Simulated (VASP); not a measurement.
Calculation: PBE GGA with D4 dispersion, VASP's PBE PAW potentials (set 64) (plane waves; VASP 6.6.1).

A VASP calculation is set up with these files.

**INCAR**
```
! general
SYSTEM = CaO
PREC   = Accurate
ENCUT  = 520   ! plane-wave cut-off (eV)
LREAL  = .FALSE.
LASPH  = .TRUE.

! electronic loop
EDIFF  = 1E-6   ! SCF stop (eV)
NELM   = 100   ! most electronic steps
ALGO   = Normal

! smearing
ISMEAR = 0   ! Gaussian
SIGMA  = 0.05

! functional
GGA    = PE   ! PBE
IVDW   = 13

! ions
IBRION = 2
NSW    = 60   ! most ionic steps
ISIF   = 3
EDIFFG = -0.01

! output
LWAVE  = .FALSE.
LCHARG = .FALSE.
```

File KPOINTS:
```
Automatic mesh
0
Gamma
9 9 9
0 0 0
```

POSCAR:
```
CaO
1.0
  0.0000000000   2.4050000000   2.4050000000
  2.4050000000   0.0000000000   2.4050000000
  2.4050000000   2.4050000000   0.0000000000
Ca O
1 1
direct
  0.0000000000   0.0000000000   0.0000000000
  0.5000000000   0.5000000000   0.5000000000
```

POTCAR, in this order: Ca_sv O (PBE.64 set). Program: vasp_std.

What VASP printed:

File OUTCAR:
```
 ion  position               nearest neighbor table
   1  0.000  0.000  0.000-   2 2.40   2 2.40   2 2.40   2 2.40   2 2.40   2 2.40
   2  0.500  0.500  0.500-   1 2.40   1 2.40   1 2.40   1 2.40   1 2.40   1 2.40
  LATTYP: Found a face centered cubic cell.
 ALAT       =     4.8100000000
 Subroutine PRICEL returns:
 Original cell was already a primitive cell.
 Subroutine GETGRP returns: Found 48 space group operations
The static configuration has the point symmetry O_h .
The dynamic configuration has the point symmetry O_h .
 Subroutine INISYM returns: Found 48 space group operations
 Subroutine IBZKPT returns following result:
 Found     35 irreducible k-points:

 Following reciprocal coordinates:
            Coordinates               Weight
  0.000000  0.000000  0.000000      1.000000
  0.111111  0.000000  0.000000      8.000000
  0.222222  0.000000  0.000000      8.000000
  0.333333  0.000000  0.000000      8.000000
  0.444444  0.000000  0.000000      8.000000
  0.111111  0.111111  0.000000      6.000000
  0.222222  0.111111  0.000000     24.000000
  0.333333  0.111111  0.000000     24.000000
  0.444444  0.111111  0.000000     24.000000
 -0.444444  0.111111  0.000000     24.000000
 -0.333333  0.111111  0.000000     24.000000
 -0.222222  0.111111  0.000000     24.000000
 -0.111111  0.111111  0.000000     12.000000
  0.222222  0.222222  0.000000      6.000000
  0.333333  0.222222  0.000000     24.000000
  0.444444  0.222222  0.000000     24.000000
 -0.444444  0.222222  0.000000     24.000000
 -0.333333  0.222222  0.000000     24.000000
 -0.222222  0.222222  0.000000     12.000000
  0.333333  0.333333  0.000000      6.000000
  0.444444  0.333333  0.000000     24.000000
 -0.444444  0.333333  0.000000     24.000000
 -0.333333  0.333333  0.000000     12.000000
  0.444444  0.444444  0.000000      6.000000
...
```

File OSZICAR:
```
       N       E                     dE             d eps       ncg     rms          rms(c)
DAV:   1     0.133566718454E+03    0.13357E+03   -0.86951E+03   848   0.135E+03
DAV:   2    -0.779800718784E+01   -0.14136E+03   -0.13422E+03   972   0.334E+02
DAV:   3    -0.143317709759E+02   -0.65338E+01   -0.64864E+01  1092   0.757E+01
DAV:   4    -0.145106882879E+02   -0.17892E+00   -0.17879E+00  1164   0.115E+01
DAV:   5    -0.145136296163E+02   -0.29413E-02   -0.29412E-02  1060   0.133E+00    0.857E+00
DAV:   6    -0.128444967481E+02    0.16691E+01   -0.87638E+00   972   0.276E+01    0.364E+00
DAV:   7    -0.128028508225E+02    0.41646E-01   -0.72001E-01  1148   0.831E+00    0.174E+00
DAV:   8    -0.128035599379E+02   -0.70912E-03   -0.79592E-02   904   0.324E+00    0.429E-01
DAV:   9    -0.128015938619E+02    0.19661E-02   -0.24449E-02  1060   0.129E+00    0.134E-01
DAV:  10    -0.128020335660E+02   -0.43970E-03   -0.21328E-03   924   0.469E-01    0.251E-02
DAV:  11    -0.128020874994E+02   -0.53933E-04   -0.34879E-04  1168   0.154E-01    0.293E-02
DAV:  12    -0.128020740376E+02    0.13462E-04   -0.53166E-05   984   0.808E-02    0.514E-03
DAV:  13    -0.128020738728E+02    0.16482E-06   -0.43317E-06  1096   0.201E-02
   1 F= -.13127953E+02 E0= -.13127953E+02  d E =-.131280E+02
```

OUTCAR:
```
------------------------ aborting loop because EDIFF is reached ----------------------------------------
  Edisp (eV):   -0.32588
  FORCE on cell =-STRESS in cart. coord.  units (eV):
  Direction    XX          YY          ZZ          XY          YZ          ZX
  --------------------------------------------------------------------------------------
  Total      -0.01802    -0.01802    -0.01802     0.00000    -0.00000    -0.00000
  in kB      -1.03752    -1.03752    -1.03752     0.00000    -0.00000    -0.00000
  external pressure =       -1.04 kB  Pullay stress =        0.00 kB
  volume of cell :       27.82
      direct lattice vectors                 reciprocal lattice vectors
     0.000000000  2.405000000  2.405000000    -0.207900208  0.207900208  0.207900208
     2.405000000  0.000000000  2.405000000     0.207900208 -0.207900208  0.207900208
     2.405000000  2.405000000  0.000000000     0.207900208  0.207900208 -0.207900208
  FREE ENERGIE OF THE ION-ELECTRON SYSTEM (eV)
  ---------------------------------------------------
  free  energy   TOTEN  =       -13.1279531239 eV

  energy  without entropy=      -13.1279531239  energy(sigma->0) =      -13.12795312

 reached required accuracy - stopping structural energy minimisation
```
(Selected blocks of OUTCAR.)

The compound is CaO in the rock salt structure. The relaxation of cell and ions met its stopping criterion at the first ionic step, so the cell kept its starting size, with a small stress left.
